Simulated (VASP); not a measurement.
# Na3AlO3 (Pmmm) in VASP: notebook

The runs below take Na3AlO3 through relaxation of cell and atoms, with PBE.

All numbers are computed with VASP 6.6.1; they aren't measurements. Logs are shortened: lines on timing, memory, paths and dates and some standing lists are left out, and cuts for length are marked.

### 1 The structure

The structure is orthorhombic, space group Pmmm (No. 47). Conventional cell: a = 3.254 Å, b = 3.296 Å, c = 8.100 Å, α = 90.00°, β = 90.00°, γ = 90.00°. Around Na (site symmetry mmm) lie 6 O at 2.32 to 2.64 Å. Na (site symmetry mm2) is surrounded by 5 O at 2.16 to 2.37 Å. Al (site symmetry mmm) is surrounded by 2 O at 1.41 Å. O (site symmetry mmm) has 6 Na at 2.16 to 2.32 Å as nearest neighbours. O (site symmetry mm2) has 1 Al at 1.41 Å as nearest neighbours.

The cell was built by a generator and needn't be a form met in nature.

### 2 Relaxation of cell and atoms, PBE

The input, INCAR:

```
PREC     = Normal         # precision mode
ENCUT    = 520            # plane-wave cutoff, eV
EDIFF    = 1E-4           # SCF threshold, eV
ISMEAR   = 0              # smearing method
SIGMA    = 0.15           # smearing width, eV
LREAL    = False          # projectors in reciprocal space
LASPH    = True           # aspherical terms in the spheres
NELM     = 60             # most SCF steps
ALGO     = Fast           # electronic algorithm
ISIF     = 3              # what is computed and relaxed
LWAVE    = False          # write WAVECAR
LCHARG   = False          # write CHGCAR
GGA      = PE             # functional
IBRION   = 2              # ionic algorithm
NSW      = 24             # ionic steps
EDIFFG   = -0.08          # ionic threshold
KPAR     = 4
```

The input, KPOINTS:

```
Automatic mesh
0
Gamma
  4 4 2
```

The input, POSCAR:

```
Na3AlO3
1.0
    3.2536865700      0.0000000000      0.0000000000
    0.0000000000      3.2960760000      0.0000000000
    0.0000000000      0.0000000000      8.0997681000
Na Al O
3 1 3
Direct
    0.0000000000      0.0000000000      0.0000000000
    0.5000000000      0.5000000000      0.2669999900
    0.5000000000      0.5000000000      0.7330000100
    0.0000000000      0.0000000000      0.5000000000
    0.5000000000      0.5000000000      0.0000000000
    0.0000000000      0.0000000000      0.3263000000
    0.0000000000      0.0000000000      0.6737000000
```

Potentials or basis: VASP PAW PBE potentials, release 64 (Na_pv, Al, O).

Launch:

```
$ cat potpaw_PBE.64/Na_pv/POTCAR potpaw_PBE.64/Al/POTCAR potpaw_PBE.64/O/POTCAR > POTCAR
$ mpirun -np 4 vasp_std > vasp.out
```

OUTCAR:

```text
PREC = Normal
   ENCUT = 520
   EDIFF = 1E-4
   ISMEAR = 0
   LREAL = False
   LASPH = True
   NELM = 60
   ISIF = 3
   GGA = PE
   IBRION = 2
   NSW = 24
   EDIFFG = -0.08

 ion  position               nearest neighbor table
   1  0.000  0.000  0.000-   5 2.32   5 2.32   5 2.32   5 2.32
   2  0.500  0.500  0.267-   5 2.16   6 2.37   6 2.37   6 2.37   6 2.37   4 2.99   4 2.99   4 2.99
                             4 2.99
   3  0.500  0.500  0.733-   5 2.16   7 2.37   7 2.37   7 2.37   7 2.37   4 2.99   4 2.99   4 2.99
                             4 2.99
   4  0.000  0.000  0.500-   6 1.41   7 1.41   2 2.99   3 2.99   2 2.99   3 2.99   2 2.99   3 2.99
                             2 2.99   3 2.99
   5  0.500  0.500  0.000-   2 2.16   3 2.16   1 2.32   1 2.32   1 2.32   1 2.32
   6  0.000  0.000  0.326-   4 1.41   2 2.37   2 2.37   2 2.37   2 2.37
   7  0.000  0.000  0.674-   4 1.41   3 2.37   3 2.37   3 2.37   3 2.37

  LATTYP: Found a simple orthorhombic cell.
 ALAT       =     3.2536865700
 B/A-ratio  =     1.0130281234
 C/A-ratio  =     2.4894125251

  Lattice vectors:

 A1 = (   3.2536865700,   0.0000000000,   0.0000000000)
 A2 = (   0.0000000000,   3.2960760000,   0.0000000000)
 A3 = (   0.0000000000,   0.0000000000,   8.0997681000)

Analysis of symmetry for initial positions (statically):
=====================================================================
 Subroutine PRICEL returns:
 Original cell was already a primitive cell.

 Routine SETGRP: Setting up the symmetry group for a
 simple orthorhombic supercell.

 Subroutine GETGRP returns: Found  8 space group operations
 (whereof  8 operations were pure point group operations)
 out of a pool of  8 trial point group operations.

The static configuration has the point symmetry D_2h.

Analysis of symmetry for dynamics (positions and initial velocities):
=====================================================================
 Subroutine PRICEL returns:
 Original cell was already a primitive cell.

 Routine SETGRP: Setting up the symmetry group for a
 simple orthorhombic supercell.

 Subroutine GETGRP returns: Found  8 space group operations
 (whereof  8 operations were pure point group operations)
 out of a pool of  8 trial point group operations.

The dynamic configuration has the point symmetry D_2h.

 Subroutine INISYM returns: Found  8 space group operations
 (whereof  8 operations are pure point group operations),
 and found     1 'primitive' translations

----------------------------------------------------------------------------------------

                                     Primitive cell

  volume of cell :      86.8651

  direct lattice vectors                    reciprocal lattice vectors
     3.253686570  0.000000000  0.000000000     0.307343679  0.000000000  0.000000000
     0.000000000  3.296076000  0.000000000     0.000000000  0.303391063  0.000000000
     0.000000000  0.000000000  8.099768100     0.000000000  0.000000000  0.123460325

  length of vectors
     3.253686570  3.296076000  8.099768100     0.307343679  0.303391063  0.123460325

  position of ions in fractional coordinates (direct lattice)
     0.000000000  0.000000000  0.000000000
     0.500000000  0.500000000  0.266999990
     0.500000000  0.500000000  0.733000010
     0.000000000  0.000000000  0.500000000
     0.500000000  0.500000000  0.000000000
     0.000000000  0.000000000  0.326300000
     0.000000000  0.000000000  0.673700000

  ion indices of the primitive-cell ions
   primitive index   ion index
                 1           1
                 2           2
                 3           3
                 4           4
                 5           5
                 6           6
                 7           7

----------------------------------------------------------------------------------------

 KPOINTS: Automatic mesh

Automatic generation of k-mesh.
 Grid dimensions read from file:
 generate k-points for:    4    4    2

 Generating k-lattice:

  Cartesian coordinates                     Fractional coordinates (reciprocal lattice)
     0.076835920  0.000000000  0.000000000     0.250000000  0.000000000  0.000000000
     0.000000000  0.075847766  0.000000000     0.000000000  0.250000000  0.000000000
     0.000000000  0.000000000  0.061730162     0.000000000  0.000000000  0.500000000

  Length of vectors
     0.076835920  0.075847766  0.061730162

  Shift w.r.t. Gamma in fractional coordinates (k-lattice)
     0.000000000  0.000000000  0.000000000

 Subroutine IBZKPT returns following result:
 ===========================================

 Found     18 irreducible k-points:

 Following reciprocal coordinates:
            Coordinates               Weight
  0.000000  0.000000  0.000000      1.000000
  0.250000  0.000000  0.000000      2.000000
  0.500000  0.000000  0.000000      1.000000
  0.000000  0.250000  0.000000      2.000000
  0.250000  0.250000  0.000000      4.000000
  0.500000  0.250000  0.000000      2.000000
[... 10 lines left out ...]
  0.250000  0.500000  0.500000      2.000000
  0.500000  0.500000  0.500000      1.000000
   k-points           NKPTS =     18   k-points in BZ     NKDIM =     18   number of bands    NBANDS=     25
   number of dos      NEDOS =    301   number of ions     NIONS =      7
   total plane-waves  NPLWV =  15552
   dimension x,y,z NGX =    18 NGY =   18 NGZ =   48
   dimension x,y,z NGXF=    36 NGYF=   36 NGZF=   96
   ions per type =               3   1   3
   NGX,Y,Z   is equivalent  to a cutoff of   9.20,  9.08,  9.85 a.u.
   NGXF,Y,Z  is equivalent  to a cutoff of  18.39, 18.16, 19.70 a.u.
 SYSTEM =  unknown system
   PREC   = normal    normal or accurate (medium, high low for compatibility)
   ISTART =      0    job   : 0-new  1-cont  2-samecut
   ICHARG =      2    charge: 1-file 2-atom 10-const
   ISPIN  =      1    spin polarized calculation?
   LNONCOLLINEAR =      F non collinear calculations
   LSORBIT =      F    spin-orbit coupling
   LASPH  =      T    aspherical Exc in radial PAW
   ENCUT  =  520.0 eV  38.22 Ry    6.18 a.u.   6.05  6.13 15.06*2*pi/ulx,y,z
   NELM   =     60;   NELMIN=  2; NELMDL= -5     # of ELM steps
   EDIFF  = 0.1E-03   stopping-criterion for ELM
   LREAL  =      F    real-space projection
   EDIFFG = -.8E-01   stopping-criterion for IOM
   NSW    =     24    number of steps for IOM
   IBRION =      2    ionic relax: 0-MD 1-quasi-New 2-CG
   NFREE  =      1    steps in history (QN), initial steepest desc. (CG)
   ISIF   =      3    stress and relaxation
   ISYM   =      2    0-nonsym 1-usesym 2-fastsym
   POTIM  = 0.5000    time-step for ionic-motion
   TEBEG  =    0.0;   TEEND  =   0.0 temperature during run
   PSTRESS=    0.0 pullay stress
   NELECT =      42.0000    total number of electrons
   NUPDOWN=      -1.0000    fix difference up-down
   EMIN   =  10.00;   EMAX   =-10.00  energy-range for DOS
   EFERMI =   0.00;   METHOD = LEGACY
   ISMEAR =     0;   SIGMA  =   0.15  broadening in eV -4-tet -1-fermi 0-gaus
   EFERMI_NEDOS =   21; number of points for ismear=-14 and -15
   IALGO  =     68    algorithm
   IMIX   =      4    mixing-type and parameters
     AMIX     =   0.40;   BMIX     =  1.00
     AMIX_MAG =   1.60;   BMIX_MAG =  1.00
  volume/ion in A,a.u.               =      12.41        83.74
  Fermi-wavevector in a.u.,A,eV,Ry     =   1.284920  2.428147 22.463483  1.651019
  Thomas-Fermi vector in A             =   2.417085
   LORBIT       =      0    0 simple, 1 ext, 2 COOP (PROOUT), +10 PAW based schemes
   GGA     = PE    functional components
   LHFCALC =     F    Hartree Fock is set to
   AEXX    =    0.0000 exact exchange contribution
   IVDW    =     0    specifies the selected vdW correction
   LEPSILON=     F    determine dielectric tensor
   LRPA    =     F    only Hartree local field effects (RPA)
 conjugate gradient relaxation of ions
 non-spin polarized calculation
 RMM-DIIS sequential band-by-band and
 Gauss-broadening in eV      SIGMA  =   0.15
  energy-cutoff  :      520.00
  volume of cell :       86.87
 maximum number of plane-waves:      2368
   NGX = 13   NGY = 13   NGZ = 31

--------------------------------------- Ionic step        1  -------------------------------------------

 number of electron      42.0000155 magnetization

 Free energy of the ion-electron system (eV)
  ---------------------------------------------------
  ext. energy  EPLUGINS =         0.00000000
  ---------------------------------------------------
  free energy    TOTEN  =       -28.19314689 eV

  energy without entropy =      -28.13922467  energy(sigma->0) =      -28.16618578

------------------------ aborting loop because EDIFF is reached ----------------------------------------

  FORCE on cell =-STRESS in cart. coord.  units (eV):
  Direction    XX          YY          ZZ          XY          YZ          ZX
  --------------------------------------------------------------------------------------
  -------------------------------------------------------------------------------------
  Total        3.9740399      3.8535584     54.3463303      0.0000000      0.0000000      0.0000000
  in kB       73.2988723     71.0766591   1002.3866867      0.0000000      0.0000000      0.0000000
  external PRESSURE =     382.2540727 kB  Pullay stress =       0.0000000 kB
[... 28 lines left out ...]
--------------------------------------- Ionic step        2  -------------------------------------------

 number of electron      41.9999772 magnetization

------------------------ aborting loop EDIFF was not reached (unconverged)  ----------------------------

  FORCE on cell =-STRESS in cart. coord.  units (eV):
  Direction    XX          YY          ZZ          XY          YZ          ZX
  --------------------------------------------------------------------------------------
  -------------------------------------------------------------------------------------
  Total       -2.3746205     -1.6602726     -5.7624160      0.0000000      0.0000000      0.0000000
  in kB      -30.2122017    -21.1235821    -73.3149886      0.0000000      0.0000000      0.0000000
  external PRESSURE =     -41.5502575 kB  Pullay stress =       0.0000000 kB
[... 28 lines left out ...]
--------------------------------------- Ionic step        3  -------------------------------------------

 number of electron      41.9999869 magnetization

------------------------ aborting loop EDIFF was not reached (unconverged)  ----------------------------

  FORCE on cell =-STRESS in cart. coord.  units (eV):
  Direction    XX          YY          ZZ          XY          YZ          ZX
  --------------------------------------------------------------------------------------
  -------------------------------------------------------------------------------------
  Total       -4.0257188     -3.8349915    -16.1099576      0.0000000      0.0000000      0.0000000
  in kB      -51.8097711    -49.3551692   -207.3302342      0.0000000      0.0000000      0.0000000
  external PRESSURE =    -102.8317249 kB  Pullay stress =       0.0000000 kB
[... 1047 lines left out ...]
     24       4.4936      0.00000
     25       6.9828      0.00000

[... ionic steps 4 to 14 ...]

--------------------------------------- Ionic step       15  -------------------------------------------

 number of electron      41.9999571 magnetization

------------------------ aborting loop because EDIFF is reached ----------------------------------------
[... 77 lines left out ...]
--------------------------------------- Ionic step       17  -------------------------------------------

 number of electron      41.9999722 magnetization

 Free energy of the ion-electron system (eV)
  ---------------------------------------------------
  ext. energy  EPLUGINS =         0.00000000
  ---------------------------------------------------
  free energy    TOTEN  =       -32.44046539 eV

  energy without entropy =      -32.37975561  energy(sigma->0) =      -32.41011050

 E-fermi :   1.3556     XC(G=0):  -8.7922

 val. band max:        1.3527498392   @ k =   0.0000   0.2500   0.5000
 cond. band min:       1.3618695067   @ k =   0.0000   0.0000   0.0000
 fundamental gap:      0.0091196675
 Fermi energy:         1.3555812774
[... 536 lines left out ...]
  FREE ENERGIE OF THE ION-ELECTRON SYSTEM (eV)
  ---------------------------------------------------
  free  energy   TOTEN  =       -32.4404653905 eV

  energy  without entropy=      -32.3797556107  energy(sigma->0) =      -32.41011050

 reached required accuracy - stopping structural energy minimisation
```

Run time: 1.8 min. Hardware: 4 MPI ranks of AMD EPYC 7R13 (Zen 3), shared host; peak memory 0.14 GiB.

What came out:

```
Free energy                            : -32.4405 eV
Relaxed volume                         : 15.04 Å³/atom
Relaxed cell                           : a = 3.348 Å, b = 3.365 Å, c = 9.345 Å, α = 90.00°, β = 90.00°, γ = 90.00°
Space group after relaxing (to 0.05 Å) : P4/mmm (No. 123)
Energy gained by relaxing              : 606.8 meV/atom
Ionic steps                            : 17
Pressure after relaxing                : -0.4 GPa
Largest force after relaxing           : 0.064 eV/Å
Band gap on the k mesh                 : none (metal or under the smearing width)
```

Forces in eV/Å, atoms in the order of the input:
```
Na   0.000  0.000  0.000
Na   0.000  0.000  0.064
Na   0.000  0.000 -0.064
Al   0.000  0.000  0.000
O    0.000  0.000  0.000
O    0.000  0.000  0.047
O    0.000  0.000 -0.047
```

The path:
```
step  energy change (eV)  largest force (eV/Å)  pressure (GPa)  volume (Å³)
   1              0.0000               16.5025           38.23        86.87
   2             12.0706                0.4416           -4.16       125.93
   3              4.0130                1.4871          -10.28       124.49
   4              2.9415                2.0646           -9.14       118.47
   5             -0.9408                4.2960           -6.11       102.36
   6             -3.0461                3.6019           -0.07        94.54
   7             -3.5128                1.2212            6.29        90.68
   8             -3.5133                1.0603            7.53        90.49
   9             -3.5135                1.1303            7.41        90.56
  10             -3.8786                1.1049            2.46        97.48
  11             -4.0485                1.0774           -1.63       105.86
  12             -4.0544                1.0743           -2.80       107.63
  13             -4.0728                1.3844            1.65       106.80
  14             -4.1151                0.3570           -0.13       107.16
  15             -4.1820                0.2284           -0.29       106.62
  16             -4.2460                0.1357           -0.65       105.04
  17             -4.2473                0.0639           -0.43       105.27
```

Final structure:
```cif
data_structure
_symmetry_space_group_name_H-M 'P 1'
_symmetry_Int_Tables_number 1
_cell_length_a 3.3478
_cell_length_b 3.3646
_cell_length_c 9.3453
_cell_angle_alpha 90.000
_cell_angle_beta 90.000
_cell_angle_gamma 90.000
_cell_volume 105.27
loop_
_atom_site_label
_atom_site_type_symbol
_atom_site_fract_x
_atom_site_fract_y
_atom_site_fract_z
_atom_site_occupancy
Na1 Na 0.00000 0.00000 0.00000 1
Na2 Na 0.50000 0.50000 0.23911 1
Na3 Na 0.50000 0.50000 0.76089 1
Al1 Al 0.00000 0.00000 0.50000 1
O1 O 0.50000 0.50000 0.00000 1
O2 O 0.00000 0.00000 0.32102 1
O3 O 0.00000 0.00000 0.67898 1
```

Levels at points of the mesh, in eV from the Fermi level:
```tsv
k point	band 19	band 20	band 21	band 22	band 23	band 24
(0.00, 0.00, 0.00)	-1.14	-0.92	0.00	0.01	4.39	4.62
(0.50, 0.00, 0.00)	-1.56	-0.61	-0.02	1.26	1.51	6.96
(0.00, 0.50, 0.00)	-1.54	-0.62	-0.01	1.26	1.48	6.96
(0.50, 0.50, 0.00)	-1.07	-1.05	-0.35	2.98	3.00	3.15
(0.00, 0.00, 0.50)	-1.53	-0.47	0.00	0.01	3.58	6.16
(0.50, 0.00, 0.50)	-1.50	-0.64	-0.02	1.29	1.47	7.21
(0.00, 0.50, 0.50)	-1.49	-0.65	-0.01	1.28	1.44	7.19
(0.50, 0.50, 0.50)	-1.06	-1.04	-0.35	2.96	2.99	3.17
```

Caveat: the k mesh is coarse (spacing up to 0.48 Å⁻¹), so the values aren't converged; the volume moved by over 15 % at a fixed basis, so the end points are rough; the relaxation stopped at a loose force limit of 0.08 eV/Å, so its end isn't a converged minimum.

[end of part 1 of 2]
